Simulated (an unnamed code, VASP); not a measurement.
**Cross-check of Sn2C between VASP and the unnamed code**

Aim: how closely do two programs agree when they are given the same cell, functional and k mesh? The cell is generated by rule, not measured, and may not be a known phase. The cell is taken from a series of runs on this material, whose earlier steps may have relaxed, scaled, displaced or heated it; both programs get it as it stands.

Main program and level: unnamed code; plane waves, with VASP 6.6.1 beside it; single point at PBEsol.

The structure was built from a prototype and need not be the compound's stable phase.

**1. The starting structure**

Symmetry: Pccm, No. 49, orthorhombic system. The conventional cell has a = 5.021 Å, b = 7.101 Å, c = 7.101 Å, α = 90.00°, β = 90.00°, γ = 90.00°. Nearest to C lie 4 Sn at 2.11 to 2.24 Å. Nearest to Sn lie 2 C at 2.11 Å. Nearest to Sn lie 2 C at 2.24 Å. Nearest to Sn lie 2 C at 2.18 Å. Farther neighbours are not listed.

**2. The unnamed code: single point, PBEsol**

The unnamed code runs on its default PAW (the set named soft_2) files.

A single point gives forces, pressure and levels at one fixed geometry, so differences don't come from the geometry; what else differs is listed under the comparison.

Contents of input.yaml:

```yaml
crystal:
  lattice:
    - [-5.0213021337, 0.0, 0.0]
    - [0.0, -5.0213021337, -5.0213021337]
    - [0.0, -5.0213021337, 5.0213021337]
  atoms:
    - { symbol: C, position: [0.0, 0.4887342882, 0.5] }
    - { symbol: C, position: [0.0, 0.0112657118, 0.0] }
    - { symbol: C, position: [0.5, 0.0112657118, 0.5] }
    - { symbol: C, position: [0.5, 0.4887342882, 0.0] }
    - { symbol: Sn, position: [0.75, 0.25, 0.5] }
    - { symbol: Sn, position: [0.75, 0.75, 0.0] }
    - { symbol: Sn, position: [0.25, -0.0049085197, 0.25] }
    - { symbol: Sn, position: [0.25, 0.5049085197, 0.75] }
    - { symbol: Sn, position: [0.25, -0.0049085197, 0.75] }
    - { symbol: Sn, position: [0.25, 0.5049085197, 0.25] }
    - { symbol: Sn, position: [0.75, 0.75, 0.5] }
    - { symbol: Sn, position: [0.75, 0.25, 0.0] }
kpoints:
  mp_grid: { grid: [8, 6, 6] }
hamiltonian:
  xc: pbesol
scf:
  occupations: { method: methfessel_paxton, width: 0.2 }
output:
  forces: true
  stress: true
  eigenvalues: true
```

Launch:

```console
> dft run input.yaml --threads 8 --pin off --max-ram 14336MiB --backend cpu --events-out ev --progress --plain --runs-dir out
```

Numbers of over 12 decimals in the logs are rounded to 6 here.

The log of the run:

```text
Engine: dft, aarch64-unknown-linux-gnu
Pseudopotentials: kind: paw
Pseudopotential: C, paw, valence charge 4, recommended cutoff 420 eV (normal), C.paw
Pseudopotential: Sn, paw, valence charge 14, recommended cutoff 420 eV (normal), Sn.paw
Functional definition: PBEsol
  exchange = pbesol_x
  correlation = pbesol_c
Crystal: 12 atoms, lattice volume = 253.209 Å³
Basis set: ecut = 420 eV, 4981 PW (Γ), exchange–correlation on 72×96×96 points (8 copies of the dense FFT grid, shifted against one another)
Bands: 77, of which v1, the nominal top of the filled ones, is band 64 counted from 1 (63 counted from 0)
Symmetry: 8 space group operations
Space group: Pccm (ITA 49), of the structure as read, at distance tolerance 6.3e-5 Å
k-points: 80 of 288
Non-local potential: C, projectors of the file, l = 0: 2, l = 1: 2, l = 2: 1
Non-local potential: Sn, projectors of the file, l = 0: 2, l = 1: 2, l = 2: 2, l = 3: 2
PAW form: soft (Blöchl's): semilocal exchange-correlation on the pseudo side does not see the compensation charge
PAW frozen core: C, regenerated for the run's functional, and the local potential with it (the file was generated under x = pbe(κ = 0.804, μ = 0.219515), c = pbe(β = 0.066725))
PAW frozen core: Sn, regenerated for the run's functional, and the local potential with it (the file was generated under x = pbe(κ = 0.804, μ = 0.219515), c = pbe(β = 0.066725))
PAW one-centre angular grid: C, 110 points (default); XC on 64 Gauss nodes
PAW one-centre angular grid: Sn, 590 points (default); XC on 64 Gauss nodes
Initial density: superposition of atomic densities (neutral atoms: chi_scale 0, normalization atom), corrected by the library's trained network
Initial wavefunctions: pseudopotential atomic-orbital guess
Functional: x = pbesol(κ = 0.804, μ = 0.123457), c = pbesol(β = 0.046)
SCF iter   1: F=—  HF=-48570.857946 eV  |F-HF|=—  |Δ(HF+E_count)|=         —  Δρ=1.37e-2  dr2=7.59e-1  ethr=1.77e-3  ⟨swp⟩=7.5  Hψ=25359  notcnv=0
preconditioner: auto → Kerker (q_TF=auto, 2.435 Å⁻¹)  [metal: Δε(μ)=0.003 eV  Ē_g=17.623 eV  σ=0.200 eV  W_gap=0.01  n_scr=62 (ndim 8)  ℏωp=26.4 eV  f_vac=0.000  D(μ)=5.79/eV (n_scr^D=38)]
SCF iter   2: F=—  HF=-48570.721569 eV  |F-HF|=—  |Δ(HF+E_count)|=   1.36e-1  S|Δr|=    0.00e0  Δρ=6.07e-3  dr2=1.68e-1  ethr=5.93e-4  ⟨swp⟩=1.8  Hψ=7290  notcnv=0
SCF iter   3: F=—  HF=-48570.687146 eV  |F-HF|=—  |Δ(HF+E_count)|=   3.44e-2  S|Δr|=    0.00e0  Δρ=1.08e-3  dr2=3.03e-3  ethr=1.31e-4  ⟨swp⟩=2.0  Hψ=7668  notcnv=0
SCF iter   4: F=—  HF=-48570.686913 eV  |F-HF|=—  |Δ(HF+E_count)|=   2.32e-4  S|Δr|=    0.00e0  Δρ=2.26e-4  dr2=2.16e-4  ethr=2.37e-6  ⟨swp⟩=2.0  Hψ=7814  notcnv=0
SCF iter   5: F=—  HF=-48570.686880 eV  |F-HF|=—  |Δ(HF+E_count)|=   3.34e-5  S|Δr|=    0.00e0  Δρ=9.19e-5  dr2=2.42e-5  ethr=1.69e-7  ⟨swp⟩=2.0  Hψ=8782  notcnv=0
SCF iter   6: F=—  HF=-48570.686965 eV  |F-HF|=—  |Δ(HF+E_count)|=   8.46e-5  S|Δr|=    0.00e0  Δρ=1.59e-5  dr2=9.75e-7  ethr=1.89e-8  ⟨swp⟩=2.0  Hψ=8886  notcnv=0  defer=111
SCF iter   7: F=-48570.686964 eV  HF=-48570.686964 eV  |F-HF|=2.86e-8  |Δ(HF+E_count)|=   9.02e-8  S|Δr|=    0.00e0  Δρ=4.70e-6  dr2=8.37e-8  ethr=7.81e-11  ⟨swp⟩=12.2  Hψ=33025  notcnv=0
SCF 1 converged in 7 iterations: F = -48570.686964 eV  dr2 = 8.37e-8
  greatest PAW one-centre occupation: 0.992 electrons in one spin orbital (limit 2), on the Sn atom at site 10 (counted from 0), in its partial waves of l = 2
SCF converged after 7 iterations
Stability not checked: this state was not tested for a lower state beside it, because cold or Methfessel-Paxton smearing, or corrected tetrahedra, fill the levels in a way that the test cannot read (fill_not_monotonic; see scf.lower_state_search)
Free energy (F): -48570.686964 eV
Harris-Foulkes:  -48570.686964 eV  (|F-HF|=2.86e-8)
Internal energy: -48570.682862 eV  (E = F + TS)
E sigma→0 (E₀):  -48570.685939 eV
Entropy (-TS):   -0.004102 eV (-0.342 meV/atom)
Fermi energy:    10.077750 eV
Step filling:    the computed levels leave a gap of 0.0015 eV = 0.0 smearing widths at the electron count; against every level under it full and every level over it empty, smearing changes F+E_penalty+E_count by -2.761 meV and its σ→0 estimate by -1.736 meV
--- Per-component energies (eV) ---
  E_band       = -692.231484
  E_kinetic    = 1834.148896
  E_local      = -7474.680214  (includes V_loc(G=0)·N_el)
  E_nonlocal   = -128.732764
  E_hartree    = 4479.746216
  E_xc         = -3215.651671
  E_vxc        = -1001.781260  (∫ρ·V_xc dr)
  E_paw        = -32911.744835  (= ΣΔE_a)
  E_vpaw       = -2880.687768  (= ΣTr[D̂ρ^β])
  E_aug_tail   = 0.000016  (compensation charges beyond the density's cutoff)
  E_ewald      = -11156.131626
  E_core_change = 2.363120  (= ΣΔE_core)
  E_smearing   = -0.004102  (= −TS)
  E_closure    = 0.000000  (closes the sum)
  Σ components = -48570.686964   (vs F -48570.686964, Δ=0.00e0)
--- Forces (eV/Å), atoms counted from 1 ---
  atom   1  C     -0.10900201    -0.01870793    -0.01870793
  atom   2  C     -0.10900201     0.01870793     0.01870793
  atom   3  C      0.10900201     0.01870793     0.01870793
  atom   4  C      0.10900201    -0.01870793    -0.01870793
  atom   5  Sn     0.00000000    -0.00000000     0.00000000
  atom   6  Sn    -0.00000000     0.00000000    -0.00000000
  atom   7  Sn    -0.00000000     0.29503258     0.29503258
  atom   8  Sn    -0.00000000    -0.29503258    -0.29503258
  atom   9  Sn     0.00000000     0.29503258     0.29503258
  atom  10  Sn     0.00000000    -0.29503258    -0.29503258
  atom  11  Sn     0.00000000     0.00000000    -0.00000000
  atom  12  Sn     0.00000000    -0.00000000    -0.00000000
  max |Σ_I F_I| component: 8.67e-19 eV/Å
--- Stress (GPa, compression-positive) ---
        0.376949      -0.000000       0.000000
       -0.000000       0.065433       0.334731
       -0.000000       0.334731       0.065433
  P = ⅓ Tr σ = 0.1693 GPa (1.693 kbar)
--- Band table (eV; the first three rows and the last of 80) ---
  k-point 0: bands = [... 60 lower, 7.4214, 8.9560, 8.9876, 11.5913, 11.6798, 11.7955, 11.7976, 11.8401, ... 9 higher]
  k-point 1: bands = [... 60 lower, 7.8039, 8.9879, 9.2687, 11.0480, 11.1162, 11.2774, 11.3523, 11.4353, ... 9 higher]
  k-point 2: bands = [... 60 lower, 8.4036, 8.9971, 9.9886, 10.2076, 10.2534, 10.6393, 10.7602, 10.8266, ... 9 higher]
  k-point 79: bands = [... 60 lower, 8.9579, 8.9579, 8.9814, 8.9814, 11.6737, 11.6737, 11.7919, 11.7919, ... 9 higher]
```

The job ended after 8.4 s (8 threads of Arm Neoverse V2, shared host; peak memory 1.7 GiB).

The run ends at a pressure of 0.17 GPa, with forces up to 0.42 eV/Å.

**3. VASP: single point, PBEsol**

The same cell, functional, mesh and smearing now go to VASP, with its own data sets and cutoff.

Lines of VASP's logs that name or quote its potential files are left out.

Contents of INCAR:

```
SYSTEM = Sn2C
PREC = Accurate
ENCUT = 600
EDIFF = 1E-06
NELM = 120
ISMEAR = 1
SIGMA = 0.2
LREAL = .FALSE.
ALGO = Normal
GGA = PS
NBANDS = 79
LORBIT = 11
LWAVE = .FALSE.
LCHARG = .FALSE.
ISIF = 2
LASPH = .TRUE.
GGA_COMPAT = .FALSE.
KPAR = 2
```

Contents of POSCAR:

```
Sn2C
1.0
   -5.0213021337      0.0000000000      0.0000000000
    0.0000000000     -5.0213021337     -5.0213021337
    0.0000000000     -5.0213021337      5.0213021337
C Sn
4 8
Direct
    0.0000000000      0.4887342882      0.5000000000
    0.0000000000      0.0112657118      0.0000000000
    0.5000000000      0.0112657118      0.5000000000
    0.5000000000      0.4887342882      0.0000000000
    0.7500000000      0.2500000000      0.5000000000
    0.7500000000      0.7500000000      0.0000000000
    0.2500000000      0.9950914803      0.2500000000
    0.2500000000      0.5049085197      0.7500000000
    0.2500000000      0.9950914803      0.7500000000
    0.2500000000      0.5049085197      0.2500000000
    0.7500000000      0.7500000000      0.5000000000
    0.7500000000      0.2500000000      0.0000000000
```

Contents of KPOINTS:

```
Automatic mesh
0
Gamma
8 6 6
0 0 0
```

The projector-augmented-wave data sets are C and Sn_d (PBE family, release 64).

Launch:

```console
> mpirun -np 2 vasp_std
```

The log of the run:

```text
[banner, memory and clock lines left out]
running    2 mpi-ranks, on    1 nodes
 distrk:  each k-point on    1 cores,    2 groups
 distr:  one band on    1 cores,    1 groups

 POSCAR found type information on POSCAR C Sn
 POSCAR found :  2 types and      12 ions
|                                                                             |
|               ----> ADVICE to this user running VASP <----                  |
|                                                                             |
|     You enforced a specific xc type in the INCAR file but a different       |
|     [... a line on the potential file left out ...]
|     I HOPE YOU KNOW WHAT YOU ARE DOING!                                     |
|                                                                             |

 LDA part: xc-table for (Slater+PW92), standard interpolation
 POSCAR, INCAR and KPOINTS ok, starting setup
 FFT: planning ... GRIDC
 FFT: planning ... GRID_SOFT
 FFT: planning ... GRID
 WAVECAR not read
 entering main loop
       N       E                     dE             d eps       ncg     rms          rms(c)
DAV:   1     0.172767686378E+04    0.17277E+04   -0.63249E+04 13753   0.271E+03
DAV:   2     0.291847121897E+03   -0.14358E+04   -0.13920E+04 12640   0.797E+02
DAV:   3    -0.296161399574E+02   -0.32146E+03   -0.30696E+03 13506   0.267E+02
DAV:   4    -0.633768044683E+02   -0.33761E+02   -0.32401E+02 15128   0.840E+01
DAV:   5    -0.649942778688E+02   -0.16175E+01   -0.15961E+01 14564   0.176E+01    0.142E+01
DAV:   6    -0.582415197374E+02    0.67528E+01   -0.25532E+01 16788   0.224E+01    0.578E+00
DAV:   7    -0.584364945790E+02   -0.19497E+00   -0.51460E+00 13961   0.835E+00    0.356E+00
DAV:   8    -0.584053370797E+02    0.31157E-01   -0.11429E+00 17342   0.397E+00    0.125E+00
DAV:   9    -0.583596250341E+02    0.45712E-01   -0.15294E-01 15334   0.182E+00    0.276E-01
DAV:  10    -0.583626202673E+02   -0.29952E-02   -0.39188E-02 14232   0.880E-01    0.130E-01
DAV:  11    -0.583626880014E+02   -0.67734E-04   -0.15877E-03 16450   0.259E-01    0.642E-02
DAV:  12    -0.583626090207E+02    0.78981E-04   -0.27229E-04 17498   0.738E-02    0.241E-02
DAV:  13    -0.583626156798E+02   -0.66591E-05   -0.11954E-04 17022   0.386E-02    0.180E-02
DAV:  14    -0.583626103398E+02    0.53400E-05   -0.19501E-05 12754   0.197E-02    0.473E-03
DAV:  15    -0.583626101673E+02    0.17251E-06   -0.29931E-06 10410   0.646E-03
   1 F= -.58362610E+02 E0= -.58361260E+02  d E =-.404985E-02
```

Parts of OUTCAR (step 3):

```text
ion  position               nearest neighbor table
   1  0.000  0.489  0.500-   5 2.11   8 2.18  10 2.18  11 2.24
   2  0.000  0.011  0.000-  12 2.11   9 2.18   7 2.18   6 2.24
   3  0.500  0.011  0.500-   5 2.11   7 2.18   9 2.18  11 2.24
   4  0.500  0.489  0.000-  12 2.11  10 2.18   8 2.18   6 2.24
   5  0.750  0.250  0.500-   1 2.11   3 2.11  11 3.55  12 3.55  12 3.55  11 3.55   7 3.57   8 3.57
                             9 3.57  10 3.57   7 3.57   8 3.57   9 3.57  10 3.57
   6  0.750  0.750  0.000-   2 2.24   4 2.24   7 3.53   8 3.53   9 3.53  10 3.53   7 3.53   8 3.53
                             9 3.53  10 3.53  11 3.55  12 3.55  11 3.55  12 3.55
   7  0.250  0.995  0.250-   2 2.18   3 2.18  10 3.48   6 3.53  11 3.53   6 3.53  11 3.53   9 3.55
                             9 3.55   5 3.57  12 3.57   5 3.57  12 3.57  10 3.62
   8  0.250  0.505  0.750-   1 2.18   4 2.18   9 3.48   6 3.53  11 3.53   6 3.53  11 3.53  10 3.55
                            10 3.55   5 3.57  12 3.57   5 3.57  12 3.57   9 3.62
   9  0.250  0.995  0.750-   2 2.18   3 2.18   8 3.48   6 3.53  11 3.53   6 3.53  11 3.53   7 3.55
                             7 3.55   5 3.57  12 3.57   5 3.57  12 3.57   8 3.62
  10  0.250  0.505  0.250-   1 2.18   4 2.18   7 3.48   6 3.53  11 3.53   6 3.53  11 3.53   8 3.55
                             8 3.55   5 3.57  12 3.57   5 3.57  12 3.57   7 3.62
  11  0.750  0.750  0.500-   1 2.24   3 2.24   7 3.53   8 3.53   9 3.53  10 3.53   7 3.53   8 3.53
                             9 3.53  10 3.53   5 3.55   6 3.55   6 3.55   5 3.55
  12  0.750  0.250  0.000-   2 2.11   4 2.11   5 3.55   6 3.55   5 3.55   6 3.55   9 3.57  10 3.57
                             7 3.57   8 3.57   7 3.57   8 3.57   9 3.57  10 3.57

  LATTYP: Found a simple tetragonal cell.
 ALAT       =     7.1011935783
 C/A-ratio  =     0.7071067812

 Subroutine GETGRP returns: Found  8 space group operations
 (whereof  2 operations were pure point group operations)

The static configuration has the point symmetry C_1h.
 The point group associated with its full space group is D_2h.

 Found     80 irreducible k-points:

   k-points           NKPTS =     80   k-points in BZ     NKDIM =     80   number of bands    NBANDS=     79

   dimension x,y,z NGX =    40 NGY =   60 NGZ =   60
   dimension x,y,z NGXF=    80 NGYF=  120 NGZF=  120

   ENCUT  =  600.0 eV  44.10 Ry    6.64 a.u.  10.03 14.18 14.18*2*pi/ulx,y,z

   NELECT =     128.0000    total number of electrons

 k-points in reciprocal lattice and weights: Automatic mesh
   0.00000000  0.00000000  0.00000000       0.003
   0.12500000  0.00000000  0.00000000       0.007
   0.25000000  0.00000000  0.00000000       0.007
   0.37500000  0.00000000  0.00000000       0.007
   0.50000000  0.00000000  0.00000000       0.003
   0.00000000  0.16666667  0.00000000       0.007
   0.00000000  0.00000000  0.16666667       0.007
   0.12500000  0.16666667  0.00000000       0.014
   0.12500000  0.00000000  0.16666667       0.014
[...]
0.37500000  0.50000000  0.50000000       0.007
   0.50000000  0.50000000  0.50000000       0.003

 average (electrostatic) potential at core
       1 -48.3131       2 -48.3131       3 -48.3131       4 -48.3131       5 -99.5319
       6 -99.3699       7 -99.4528       8 -99.4528       9 -99.4528      10 -99.4528
      11 -99.3699      12 -99.5319

 E-fermi :   7.3898

 k-point     1 :       0.0000    0.0000    0.0000
  band No.  band energies     occupation
    ...
     59       4.1323      2.00000
     60       4.7139      2.00000
     61       4.7342      2.00000
     62       6.2650      2.00000
     63       6.2960      2.00000
     64       8.9067     -0.00000
     65       8.9939     -0.00000
     66       9.1024     -0.00000
     67       9.1045     -0.00000
     68       9.1490     -0.00000
    ...

 k-point     2 :       0.1250    0.0000    0.0000
  band No.  band energies     occupation
    ...
     59       4.3599      2.00000
     60       4.5417      2.00000
     61       5.7748      2.00000
     62       6.4143      2.00000
     63       6.4343      2.00000
     64       8.5703     -0.00000
     65       8.5822     -0.00000
     66       8.5830     -0.00000
     67       8.8346     -0.00000
     68       8.9814     -0.00000
    ...

 k-point     3 :       0.2500    0.0000    0.0000
  band No.  band energies     occupation
    ...
     59       5.3166      2.00000
     60       5.5566      2.00000
     61       6.6702      2.00000
     62       6.6854      2.00001
     63       6.9579      2.00925
     64       7.6028     -0.06130
     65       8.1241     -0.00000
     66       8.1554     -0.00000
     67       8.6654     -0.00000
     68       8.8519     -0.00000
    ...

  Total        0.4694446     -0.0217738     -0.0217738     -0.0000000      0.5164830      0.0000000
  in kB        2.9704061     -0.1377733     -0.1377733     -0.0000000      3.2680412      0.0000000
  external PRESSURE =       0.8982865 kB  Pullay stress =       0.0000000 kB

  energy-cutoff  :      600.00
  volume of cell :      253.21
      direct lattice vectors                 reciprocal lattice vectors
    -5.021302134  0.000000000  0.000000000    -0.199151529  0.000000000  0.000000000
     0.000000000 -5.021302134 -5.021302134     0.000000000 -0.099575765 -0.099575765
     0.000000000 -5.021302134  5.021302134     0.000000000 -0.099575765  0.099575765

 POSITION                                       TOTAL-FORCE (eV/Angst)
 -----------------------------------------------------------------------------------
      0.00000     -4.96473      0.05657        -0.106111     -0.013523     -0.013523
      0.00000     -0.05657     -0.05657        -0.106111      0.013523      0.013523
     -2.51065     -2.56722      2.45408         0.106111      0.013523      0.013523
     -2.51065     -2.45408     -2.45408         0.106111     -0.013523     -0.013523
     -3.76598     -3.76598      1.25533        -0.000000     -0.000000      0.000000
     -3.76598     -3.76598     -3.76598        -0.000000     -0.000000      0.000000
     -1.25533     -6.25198     -3.74133        -0.000000      0.294049      0.294049
     -1.25533     -6.30127      1.23068        -0.000000     -0.294049     -0.294049
     -1.25533     -8.76263     -1.23068        -0.000000      0.294049      0.294049
     -1.25533     -3.79062     -1.27997        -0.000000     -0.294049     -0.294049
     -3.76598     -6.27663     -1.25533        -0.000000     -0.000000      0.000000
     -3.76598     -1.25533     -1.25533        -0.000000     -0.000000      0.000000
 -----------------------------------------------------------------------------------
    total drift:                               -0.000000     -0.000000     -0.000000

  FREE ENERGIE OF THE ION-ELECTRON SYSTEM (eV)
  ---------------------------------------------------
  free  energy   TOTEN  =       -58.3626101673 eV

  energy  without entropy=      -58.3585603124  energy(sigma->0) =      -58.36126022

 total charge
# of ion       s       p       d       tot
------------------------------------------
    1        0.936   1.352   0.000   2.288
    2        0.936   1.352   0.000   2.288
    3        0.936   1.352   0.000   2.288
    4        0.936   1.352   0.000   2.288
    5        1.153   1.141  10.048  12.343
    6        1.191   1.000  10.033  12.224
    7        1.171   1.063  10.039  12.273
    8        1.171   1.063  10.039  12.273
    9        1.171   1.063  10.039  12.273
   10        1.171   1.063  10.039  12.273
   11        1.191   1.000  10.033  12.224
   12        1.153   1.141  10.048  12.343
--------------------------------------------------
tot         13.114  13.945  80.318 107.377

[... 3 further parts left out ...]
```

The run ends at a pressure of 0.09 GPa, with forces up to 0.42 eV/Å.

**4. Comparison**

Known differences besides the potentials themselves: the cutoff is 420 eV in the unnamed code and 600 eV in VASP; the unnamed code makes its cores anew for this functional, VASP keeps those of its PBE data sets. Total energies have different zeros and are not compared.

Both answers:

```tsv
quantity	unnamed code	VASP	difference
pressure (GPa)	0.17	0.09	+0.08
```

Forces on 7 of the 12 atoms, those with the largest forces and the largest differences (eV/Å; atoms numbered as in POSCAR):

```tsv
atom	unnamed code x, y, z	VASP x, y, z
C1	-0.109, -0.019, -0.019	-0.106, -0.014, -0.014
C2	-0.109, 0.019, 0.019	-0.106, 0.014, 0.014
C3	0.109, 0.019, 0.019	0.106, 0.014, 0.014
Sn7	0.000, 0.295, 0.295	0.000, 0.294, 0.294
Sn8	0.000, -0.295, -0.295	0.000, -0.294, -0.294
Sn9	0.000, 0.295, 0.295	0.000, 0.294, 0.294
Sn10	0.000, -0.295, -0.295	0.000, -0.294, -0.294
```

The forces differ by 2.7 meV/Å r.m.s., which is 1.9 % of the r.m.s. force of 0.14 eV/Å (both taken over all components).

**5. What came out**

```
r.m.s. force difference (single point, PBEsol) : 2.7 meV/Å
```

**Reading.** The r.m.s. force difference is 2.7 meV/Å (single point, PBEsol), within the 12 meV/Å picked in this series as the mark of a large difference. Such differences can come from data sets, numerical settings and the points named under the comparisons, not from the functional's error against experiment.

[Lines on the potential files, build, host, timing and source positions are cut from VASP's logs without a mark.]

[Logs are printed without paths, hosts, clocks, repeated set-up lines and the standing remarks that a program may print on its own settings, such as how far it seeks lower states.]

[Hosts, paths, dates, database ids (printed as entryN), source tags and the programs' standing remarks are cut or masked in the printed files.]
